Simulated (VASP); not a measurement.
# YbCu4Au: structure and properties in VASP, part 4 of 12

Wanted: the relaxed cell of YbCu4Au and its properties. Left out of this account: 1 further run (vcrelax: its energy ran away). The start is a computed cell from the Materials Project.

VASP 6.6.1, plane waves and PAW; the level of theory is named at each step.

Still holding for the runs below: DFT+U on an f shell has many metastable occupations, and no search among them was made. A U on the itinerant d states of such a compound is hard to justify; it moves the bands at the Fermi level.

So far. Step 2 (Magnetic order: ferromagnetic): The moments fall under 0.1 μB, and the mesh shows no gap. Step 3 (Magnetic order: antiferromagnetic within the cell): The energy lies -0.0 meV an atom from the first pattern, a difference of sampling, since both runs hold the same state. The moments fall under 0.1 μB, and the mesh shows no gap.

## Step 4: Magnetic order: antiferromagnetic, q = (0, 0, 1/2)

This step: LDA, DFT+U (Cu d 4 eV, Yb f 5 eV), spin-polarised from an antiferromagnetic start; plane waves and PAW (Yb, Cu, Au) (VASP 6.6.1).

System of this step: YbCu4Au. The structure is cubic, space group F-43m (No. 216). The conventional cell has a = 7.066 Å, b = 7.066 Å, c = 7.066 Å, α = 90.00°, β = 90.00°, γ = 90.00°. Nearest to Yb lie 12 Cu at 2.93 Å and 4 Au at 3.06 Å. Nearest to Cu lie 6 Cu at 2.50 Å and 3 Au at 2.93 Å and 3 Yb at 2.93 Å. Cu has 6 Cu at 2.50 Å and 3 Au at 2.93 Å and 3 Yb at 2.93 Å nearest. Nearest to Au lie 12 Cu at 2.93 Å and 4 Yb at 3.06 Å. Farther neighbours are not listed.

Next, a pattern with opposite moments, which needs a doubled cell; q is given in the reciprocal vectors of the primitive cell.

Contents of INCAR:

```
SYSTEM = YbCu4Au
PREC = Accurate
ENCUT = 450
EDIFF = 1E-06
NELM = 150
ISMEAR = 1
SIGMA = 0.2
LREAL = .FALSE.
ALGO = Normal
GGA = CA
NBANDS = 103
ISPIN = 2
MAGMOM = 1 -1 0.6 -0.6 0.6 -0.6 0.6 -0.6 0.6 -0.6 0 0
LDAU = .TRUE.
LDAUTYPE = 2
LDAUL = 3 2 -1
LDAUU = 5 4 0
LDAUJ = 0 0 0
LDAUPRINT = 1
LASPH = .TRUE.
LMAXMIX = 6
AMIX = 0.2
BMIX = 1E-04
AMIX_MAG = 0.8
BMIX_MAG = 1E-04
LORBIT = 11
LWAVE = .FALSE.
LCHARG = .FALSE.
KPAR = 8
ISIF = 2
```

Contents of POSCAR:

```
YbCu4Au
1.0
    0.0000000000      3.5332390000      3.5332390000
    3.5332390000      0.0000000000      3.5332390000
    7.0664780000      7.0664780000      0.0000000000
Yb Cu Au
2 8 2
Direct
    0.0000000000      0.0000000000      0.0000000000
    0.0000000000      0.0000000000      0.5000000000
    0.3750570000      0.3750570000      0.1875285000
    0.3750570000      0.3750570000      0.6875285000
    0.8748290000      0.3750570000      0.1875285000
    0.8748290000      0.3750570000      0.6875285000
    0.3750570000      0.3750570000      0.4374145000
    0.3750570000      0.3750570000      0.9374145000
    0.3750570000      0.8748290000      0.1875285000
    0.3750570000      0.8748290000      0.6875285000
    0.7500000000      0.7500000000      0.3750000000
    0.7500000000      0.7500000000      0.8750000000
```

Contents of KPOINTS:

```
Automatic mesh
0
Gamma
6 6 6
0 0 0
```

PAW data sets: Yb, Cu and Au (PBE family, release 64).

The run is started by

```sh
$ mpirun -np 8 vasp_std
```

Output:

```text
[banner, memory and clock lines left out]
running    8 mpi-ranks, on    1 nodes
 distrk:  each k-point on    1 cores,    8 groups
 distr:  one band on    1 cores,    1 groups

 POSCAR found type information on POSCAR YbCuAu
 POSCAR found :  3 types and      12 ions
 [... a notice as in an earlier step ...]

 [... a notice as in an earlier step ...]

 LDA part: xc-table for (Slater(with rela. corr.)+CA(PZ))
 , standard interpolation
 POSCAR, INCAR and KPOINTS ok, starting setup
 FFT: planning ... GRIDC
 FFT: planning ... GRID_SOFT
 FFT: planning ... GRID
 WAVECAR not read
 entering main loop
       N       E                     dE             d eps       ncg     rms          rms(c)
DAV:   1     0.177753397023E+04    0.17775E+04   -0.49526E+04 22540   0.785E+03
DAV:   2     0.512376015159E+03   -0.12652E+04   -0.11200E+04 20207   0.136E+03
DAV:   3     0.448172636476E+02   -0.46756E+03   -0.43918E+03 13824   0.381E+02
DAV:   4    -0.371334523399E+02   -0.81951E+02   -0.78207E+02 14784   0.164E+02
DAV:   5    -0.488920382454E+02   -0.11759E+02   -0.11571E+02 21176   0.743E+01    0.659E+02
DAV:   6    -0.506095076001E+02   -0.17175E+01   -0.85181E+01 25992   0.645E+02    0.905E+01
DAV:   7    -0.624379574000E+02   -0.11828E+02   -0.71461E+01 22160   0.334E+02    0.949E+01
DAV:   8    -0.530889889157E+02    0.93490E+01   -0.26069E+01 21217   0.555E+01    0.448E+01
DAV:   9    -0.460500513775E+02    0.70389E+01   -0.16860E+01 23200   0.968E+01    0.895E+01
DAV:  10    -0.455348303539E+02    0.51522E+00   -0.10426E+01 25920   0.227E+02    0.693E+01
DAV:  11    -0.461821845876E+02   -0.64735E+00   -0.41350E+00 26016   0.203E+01    0.578E+01
DAV:  12    -0.465245408417E+02   -0.34236E+00   -0.56878E+00 22466   0.823E+01    0.815E+01
DAV:  13    -0.478860448265E+02   -0.13615E+01   -0.25379E+00 22272   0.121E+02    0.701E+01
DAV:  14    -0.473299305814E+02    0.55611E+00   -0.86413E-01 24840   0.664E+01    0.432E+01
DAV:  15    -0.456508318969E+02    0.16791E+01   -0.47280E+00 18024   0.289E+02    0.964E+00
DAV:  16    -0.457568048820E+02   -0.10597E+00   -0.10979E+00 23179   0.893E+00    0.431E+00
DAV:  17    -0.457580724766E+02   -0.12676E-02   -0.94167E-02 25824   0.380E+00    0.242E+00
DAV:  18    -0.457644551209E+02   -0.63826E-02   -0.37452E-02 24040   0.538E+00    0.425E+00
DAV:  19    -0.457635585929E+02    0.89653E-03   -0.17181E-02 26168   0.331E+00    0.214E+00
DAV:  20    -0.457777739080E+02   -0.14215E-01   -0.22365E-02 22442   0.586E+00    0.142E+00
DAV:  21    -0.457789926692E+02   -0.12188E-02   -0.88612E-03 25768   0.296E+00    0.163E+00
DAV:  22    -0.457734190733E+02    0.55736E-02   -0.36056E-03 24896   0.159E+00    0.178E+00
DAV:  23    -0.457732838227E+02    0.13525E-03   -0.16218E-03 26296   0.180E-01    0.189E+00
DAV:  24    -0.457739633206E+02   -0.67950E-03   -0.17377E-04 23904   0.341E-01    0.214E+00
DAV:  25    -0.457727589891E+02    0.12043E-02   -0.32288E-04 22584   0.873E-01    0.138E+00
DAV:  26    -0.457716278686E+02    0.11311E-02   -0.78460E-04 22920   0.109E+00    0.144E+00
DAV:  27    -0.457710653308E+02    0.56254E-03   -0.79524E-04 23456   0.119E+00    0.118E+00
DAV:  28    -0.457712426451E+02   -0.17731E-03   -0.64078E-04 26296   0.746E-01    0.106E+00
DAV:  29    -0.457711857411E+02    0.56904E-04   -0.22504E-04 25856   0.510E-01    0.103E+00
DAV:  30    -0.457707359106E+02    0.44983E-03   -0.16809E-04 17888   0.724E-01    0.968E-01
DAV:  31    -0.457701302482E+02    0.60566E-03   -0.43733E-04 19304   0.111E+00    0.595E-01
DAV:  32    -0.457699327997E+02    0.19745E-03   -0.96810E-04 26136   0.772E-01    0.320E-01
DAV:  33    -0.457699068689E+02    0.25931E-04   -0.25649E-04 21896   0.488E-01    0.248E-01
DAV:  34    -0.457698973807E+02    0.94883E-05   -0.15408E-04 23192   0.217E-01    0.174E-01
DAV:  35    -0.457699020926E+02   -0.47119E-05   -0.13697E-04 25024   0.653E-02    0.284E-01
DAV:  36    -0.457698978894E+02    0.42032E-05   -0.62306E-06 12520   0.729E-02    0.227E-01
DAV:  37    -0.457698967995E+02    0.10899E-05   -0.12722E-06 10504   0.216E-02    0.217E-01
DAV:  38    -0.457698925268E+02    0.42727E-05   -0.17783E-06  9910   0.787E-02    0.189E-01
DAV:  39    -0.457699044538E+02   -0.11927E-04   -0.18949E-06  9662   0.119E-01    0.154E-01
DAV:  40    -0.457698828322E+02    0.21622E-04   -0.11952E-05 13316   0.144E-01    0.850E-02
DAV:  41    -0.457698801961E+02    0.26361E-05   -0.12998E-05 17560   0.975E-02    0.696E-02
DAV:  42    -0.457698795316E+02    0.66446E-06   -0.43369E-06 12992   0.863E-02
   1 F= -.45769880E+02 E0= -.45763825E+02  d E =-.181636E-01  mag=     0.0000
```

The job ended after 4.9 min (8 MPI ranks of Intel Xeon 6975P-C (Granite Rapids), shared host; peak memory 6 GiB).

From OUTCAR (step 4):

```text
  LATTYP: Found a trigonal (rhomboedric) cell.
 ALAT       =     8.6546326893
 COS(alpha) =     0.8333333333

 Subroutine GETGRP returns: Found  6 space group operations
 (whereof  6 operations were pure point group operations)

The static configuration has the point symmetry C_3v.

 Found     32 irreducible k-points:

   k-points           NKPTS =     32   k-points in BZ     NKDIM =     32   number of bands    NBANDS=    103

   dimension x,y,z NGX =    36 NGY =   36 NGZ =   70
   dimension x,y,z NGXF=    72 NGYF=   72 NGZF=  140

   ENCUT  =  450.0 eV  33.07 Ry    5.75 a.u.   8.64  8.64 17.29*2*pi/ulx,y,z

   NELECT =     158.0000    total number of electrons

atom =   1  type =  1  l = 3

 onsite density matrix

spin component  1

  0.9815 -0.0001  0.0003 -0.0002 -0.0002 -0.0001  0.0002
 -0.0001  0.9830 -0.0001 -0.0002 -0.0001  0.0000  0.0001
  0.0003 -0.0001  0.9814 -0.0002  0.0001  0.0000  0.0002
 -0.0002 -0.0002 -0.0002  0.9817 -0.0002  0.0000  0.0002
 -0.0002 -0.0001  0.0001 -0.0002  0.9814 -0.0000 -0.0003
 -0.0001  0.0000  0.0000  0.0000 -0.0000  0.9812 -0.0001
  0.0002  0.0001  0.0002  0.0002 -0.0003 -0.0001  0.9815

spin component  2

  0.9813 -0.0001  0.0003 -0.0002 -0.0002 -0.0001  0.0002
 -0.0001  0.9829 -0.0001 -0.0002 -0.0001  0.0000  0.0001
  0.0003 -0.0001  0.9811 -0.0002  0.0000  0.0000  0.0002
 -0.0002 -0.0002 -0.0002  0.9816 -0.0002  0.0000  0.0002
 -0.0002 -0.0001  0.0000 -0.0002  0.9811 -0.0000 -0.0003
 -0.0001  0.0000  0.0000  0.0000 -0.0000  0.9809 -0.0001
  0.0002  0.0001  0.0002  0.0002 -0.0003 -0.0001  0.9813

 occupancies and eigenvectors

  o =  0.9807  v =  0.0000  0.0000  0.0000  0.0000  0.0000  0.0000  0.0000  0.3536 -0.0000 -0.4564  0.0000  0.4564  0.5774  0.3536      0.0000  0.0000  0.0000  0.0000  0.0000  0.0000  0.0000  0.0000  0.0000  0.0000  0.0000  0.0000  0.0000  0.0000
  o =  0.9810  v =  0.0000  0.0000  0.0000  0.0000  0.0000  0.0000  0.0000  0.2644  0.0000 -0.5065 -0.0351  0.2548 -0.7790  0.0250      0.0000  0.0000  0.0000  0.0000  0.0000  0.0000  0.0000  0.0000  0.0000  0.0000  0.0000  0.0000  0.0000  0.0000
  o =  0.9810  v =  0.0000  0.0000  0.0000  0.0000  0.0000  0.0000  0.0000  0.4302  0.0000 -0.3939 -0.1371 -0.5889  0.1995 -0.5044      0.0000  0.0000  0.0000  0.0000  0.0000  0.0000  0.0000  0.0000  0.0000  0.0000  0.0000  0.0000  0.0000  0.0000
  o =  0.9810  v =  0.3536 -0.0000 -0.4564 -0.0000  0.4564  0.5774  0.3536  0.0000  0.0000  0.0000  0.0000  0.0000  0.0000  0.0000      0.0000  0.0000  0.0000  0.0000  0.0000  0.0000  0.0000  0.0000  0.0000  0.0000  0.0000  0.0000  0.0000  0.0000
  o =  0.9810  v =  0.0000  0.0000  0.0000  0.0000  0.0000  0.0000  0.0000  0.4513  0.1493  0.3496  0.5709  0.3496  0.0000 -0.4513      0.0000  0.0000  0.0000  0.0000  0.0000  0.0000  0.0000  0.0000  0.0000  0.0000  0.0000  0.0000  0.0000  0.0000
  o =  0.9812  v = -0.4510 -0.1543 -0.3493 -0.5704 -0.3493 -0.0000  0.4510  0.0000  0.0000  0.0000  0.0000  0.0000  0.0000  0.0000      0.0000  0.0000  0.0000  0.0000  0.0000  0.0000  0.0000  0.0000  0.0000  0.0000  0.0000  0.0000  0.0000  0.0000
  o =  0.9813  v =  0.2572 -0.0000 -0.5218 -0.0442  0.2568 -0.7705 -0.0040  0.0000  0.0000  0.0000  0.0000  0.0000  0.0000  0.0000      0.0000  0.0000  0.0000  0.0000  0.0000  0.0000  0.0000  0.0000  0.0000  0.0000  0.0000  0.0000  0.0000  0.0000
  o =  0.9813  v = -0.4367  0.0000  0.3709  0.1597  0.5864 -0.2133  0.5068  0.0000  0.0000  0.0000  0.0000  0.0000  0.0000  0.0000      0.0000  0.0000  0.0000  0.0000  0.0000  0.0000  0.0000  0.0000  0.0000  0.0000  0.0000  0.0000  0.0000  0.0000
  o =  0.9818  v =  0.0000  0.0000  0.0000  0.0000  0.0000  0.0000  0.0000 -0.6384 -0.0000 -0.4527  0.2284  0.2578  0.1357 -0.5004      0.0000  0.0000  0.0000  0.0000  0.0000  0.0000  0.0000  0.0000  0.0000  0.0000  0.0000  0.0000  0.0000  0.0000
  o =  0.9818  v =  0.0000  0.0000  0.0000  0.0000  0.0000  0.0000  0.0000 -0.0641  0.0000 -0.2237  0.7710 -0.4342 -0.0402  0.4015      0.0000  0.0000  0.0000  0.0000  0.0000  0.0000  0.0000  0.0000  0.0000  0.0000  0.0000  0.0000  0.0000  0.0000
  o =  0.9820  v = -0.6290 -0.0000 -0.4160  0.1408  0.2898  0.1631 -0.5486  0.0000  0.0000  0.0000  0.0000  0.0000  0.0000  0.0000      0.0000  0.0000  0.0000  0.0000  0.0000  0.0000  0.0000  0.0000  0.0000  0.0000  0.0000  0.0000  0.0000  0.0000
  o =  0.9820  v = -0.1193 -0.0000 -0.2895  0.7870 -0.4158 -0.0292  0.3299  0.0000  0.0000  0.0000  0.0000  0.0000  0.0000  0.0000      0.0000  0.0000  0.0000  0.0000  0.0000  0.0000  0.0000  0.0000  0.0000  0.0000  0.0000  0.0000  0.0000  0.0000
  o =  0.9829  v =  0.0000  0.0000  0.0000  0.0000  0.0000  0.0000  0.0000 -0.0681  0.9888 -0.0528 -0.0862 -0.0528 -0.0000  0.0681      0.0000  0.0000  0.0000  0.0000  0.0000  0.0000  0.0000  0.0000  0.0000  0.0000  0.0000  0.0000  0.0000  0.0000
  o =  0.9831  v = -0.0704  0.9880 -0.0545 -0.0891 -0.0545  0.0000  0.0704  0.0000  0.0000  0.0000  0.0000  0.0000  0.0000  0.0000      0.0000  0.0000  0.0000  0.0000  0.0000  0.0000  0.0000  0.0000  0.0000  0.0000  0.0000  0.0000  0.0000  0.0000

atom =   2  type =  1  l = 3

 onsite density matrix

spin component  1

  0.9813 -0.0001  0.0003 -0.0002 -0.0002 -0.0001  0.0002
 -0.0001  0.9829 -0.0001 -0.0002 -0.0001  0.0000  0.0001
  0.0003 -0.0001  0.9811 -0.0002  0.0000  0.0000  0.0002
 -0.0002 -0.0002 -0.0002  0.9816 -0.0002 -0.0000  0.0002
[...]
o =  0.9390  v = -0.4063  0.0000  0.7088 -0.4063  0.4092  0.0000  0.0000  0.0000  0.0000  0.0000      0.0000  0.0000  0.0000  0.0000  0.0000  0.0000  0.0000  0.0000  0.0000  0.0000
  o =  0.9390  v =  0.0000  0.0000  0.0000  0.0000  0.0000 -0.4063  0.0000  0.7088 -0.4063  0.4092      0.0000  0.0000  0.0000  0.0000  0.0000  0.0000  0.0000  0.0000  0.0000  0.0000
  o =  0.9391  v =  0.2457 -0.4613 -0.4082 -0.2457  0.7070  0.0000  0.0000  0.0000  0.0000  0.0000      0.0000  0.0000  0.0000  0.0000  0.0000  0.0000  0.0000  0.0000  0.0000  0.0000
  o =  0.9391  v =  0.0000  0.0000  0.0000  0.0000  0.0000  0.2456 -0.4614 -0.4082 -0.2456  0.7070      0.0000  0.0000  0.0000  0.0000  0.0000  0.0000  0.0000  0.0000  0.0000  0.0000

 E-fermi :   6.1320

 spin component 1
 k-point     1 :       0.0000    0.0000    0.0000
  band No.  band energies     occupation
    ...
     71       5.3050      1.00000
     72       5.3091      1.00000
     73       5.3091      1.00000
     74       5.3141      1.00000
     75       5.3294      1.00000
     76       6.1577      0.39214
     77       6.1577      0.39214
     78       6.1590      0.38655
     79       6.2951      0.00604
     80       6.2978      0.00287
    ...

 k-point     2 :       0.1667    0.0000    0.0000
  band No.  band energies     occupation
    ...
     73       5.3084      1.00000
     74       5.3194      1.00000
     75       5.3254      1.00000
     76       5.3463      1.00000
     77       5.4331      1.00000
     78       6.2340      0.12432
     79       6.2351      0.12140
     80       6.3707     -0.03530
     81       6.6186     -0.00155
     82       6.6903     -0.00029
    ...

 k-point     3 :       0.3333    0.0000    0.0000
  band No.  band energies     occupation
    ...
     74       5.3149      1.00000
     75       5.3203      1.00000
     76       5.3225      1.00000
     77       5.3398      1.00000
     78       5.9913      0.96099
     79       6.1481      0.43206
     80       6.4155     -0.03110
     81       6.4164     -0.03093
     82       6.4836     -0.01609
     83       8.4836     -0.00000
    ...

 k-point     4 :       0.5000    0.0000    0.0000
  band No.  band energies     occupation
    ...
     75       5.3225      1.00000
     76       5.3264      1.00000
     77       5.3301      1.00000
     78       6.0498      0.81723
     79       6.0519      0.81068
     80       6.2974      0.00329
     81       6.5146     -0.01047
     82       6.5154     -0.01035
     83       7.4323     -0.00000
     84       8.8974     -0.00000
    ...

  Total       -8.7972053     -8.7972053     -8.7972053      0.2605205     -0.2605205     -0.2605205
  in kB      -79.8870295    -79.8870295    -79.8870295      2.3657749     -2.3657749     -2.3657749
  external PRESSURE =     -79.8870295 kB  Pullay stress =       0.0000000 kB

  energy-cutoff  :      450.00
  volume of cell :      176.43
      direct lattice vectors                 reciprocal lattice vectors
     0.000000000  3.533239000  3.533239000    -0.141513212  0.141513212  0.141513212
     3.533239000  0.000000000  3.533239000     0.141513212 -0.141513212  0.141513212
     7.066478000  7.066478000  0.000000000     0.070756606  0.070756606 -0.070756606

 POSITION                                       TOTAL-FORCE (eV/Angst)
 -----------------------------------------------------------------------------------
      0.00000      0.00000      0.00000        -0.010313     -0.010313      0.010313
      3.53324      3.53324      0.00000        -0.010313     -0.010313      0.010313
      2.65033      2.65033      2.65033         0.066438      0.066438      0.063441
      6.18357      6.18357      2.65033         0.066438      0.066438      0.063441
      2.65033      4.41615      4.41615         0.066438     -0.063441     -0.066438
      6.18357      7.94938      4.41615         0.066438     -0.063441     -0.066438
      4.41615      4.41615      2.65033        -0.062670     -0.062670      0.062670
      7.94938      7.94938      2.65033        -0.062670     -0.062670      0.062670
      4.41615      2.65033      4.41615        -0.063441      0.066438     -0.066438
      7.94938      6.18357      4.41615        -0.063441      0.066438     -0.066438
      5.29986      5.29986      5.29986         0.003547      0.003547     -0.003547
      8.83310      8.83310      5.29986         0.003547      0.003547     -0.003547
 -----------------------------------------------------------------------------------
    total drift:                               -0.000863     -0.000863      0.000538

  FREE ENERGIE OF THE ION-ELECTRON SYSTEM (eV)
  ---------------------------------------------------
  free  energy   TOTEN  =       -45.7698795316 eV

  energy  without entropy=      -45.7517159686  energy(sigma->0) =      -45.76382501

 total charge
# of ion       s       p       d       f       tot
--------------------------------------------------
    1        2.155   6.057   0.379  13.733  22.323
    2        2.155   6.057   0.379  13.733  22.323
    3        0.472   0.330   9.320   0.000  10.122
    4        0.472   0.330   9.320   0.000  10.122
    5        0.472   0.330   9.320   0.000  10.122
    6        0.472   0.330   9.320   0.000  10.122
    7        0.473   0.329   9.320   0.000  10.122
    8        0.473   0.329   9.320   0.000  10.122
    9        0.472   0.330   9.320   0.000  10.122
   10        0.472   0.330   9.320   0.000  10.122
   11        0.655   0.332   8.652   0.000   9.640
   12        0.655   0.332   8.652   0.000   9.640
--------------------------------------------------
tot          9.399  15.415  92.622  27.465 144.900

 magnetization (x)
# of ion       s       p       d       f       tot
--------------------------------------------------
    1        0.000  -0.000   0.000   0.000   0.000
    2       -0.000   0.000  -0.000  -0.000  -0.000
    3       -0.000  -0.000  -0.000   0.000  -0.000
    4        0.000   0.000   0.000   0.000   0.000
    5       -0.000  -0.000  -0.000   0.000  -0.000
    6        0.000   0.000   0.000   0.000   0.000
    7        0.000   0.000  -0.000   0.000   0.000
    8       -0.000  -0.000   0.000   0.000  -0.000
    9       -0.000  -0.000  -0.000   0.000  -0.000
   10        0.000   0.000   0.000   0.000   0.000
   11        0.000  -0.000   0.000   0.000   0.000
   12       -0.000   0.000  -0.000   0.000  -0.000
--------------------------------------------------
tot          0.000   0.000   0.000   0.000   0.000

[... 6 further parts left out ...]
```

At this level the cell is under a tension of 8.0 GPa, so at these settings it is away from equilibrium.

This step gave:

- SCF cycles: 42
- electrons: 158
- bands: 103
- irreducible k-points: 32
- symmetry operations: 6
- free energy (TOTEN): -45.77 eV
- energy at zero smearing: -45.76 eV
- Fermi energy: 6.132 eV
- pressure: -7.989 GPa

The spin moment in the PAW sphere vanishes on all atoms.

Force by atom:

| atom | x (eV/Å) | y (eV/Å) | z (eV/Å) | size |
| --- | --- | --- | --- | --- |
| Yb1 | -0.010 | -0.010 | 0.010 | 0.018 |
| Yb2 | -0.010 | -0.010 | 0.010 | 0.018 |
| Cu3 | 0.066 | 0.066 | 0.063 | 0.113 |
| Cu4 | 0.066 | 0.066 | 0.063 | 0.113 |
| Cu5 | 0.066 | -0.063 | -0.066 | 0.113 |
| Cu6 | 0.066 | -0.063 | -0.066 | 0.113 |
| Cu7 | -0.063 | -0.063 | 0.063 | 0.109 |
| Cu8 | -0.063 | -0.063 | 0.063 | 0.109 |
| Cu9 | -0.063 | 0.066 | -0.066 | 0.113 |
| Cu10 | -0.063 | 0.066 | -0.066 | 0.113 |
| Au11 | 0.004 | 0.004 | -0.004 | 0.006 |
| Au12 | 0.004 | 0.004 | -0.004 | 0.006 |

The energy lies -3.1 meV an atom from the first pattern, a difference of sampling, since both runs hold the same state. The moments fall under 0.1 μB, and the mesh shows no gap.

(Part 4 of 12 ends here.)

[Lines on the potential files, build, host, timing and source positions are cut from VASP's logs without a mark.]

[Logs are printed without paths, hosts, clocks, repeated set-up lines and the standing remarks that a program may print on its own settings, such as how far it seeks lower states.]

[Hosts, paths, dates, database ids (printed as entryN), source tags and the programs' standing remarks are cut or masked in the printed files.]

[A measured line is paired with the nearest computed mode of its activity, which favours agreement.]

[In band tables of VASP the shares of atoms and orbitals are scaled to a sum of 1 inside the atoms' spheres.]
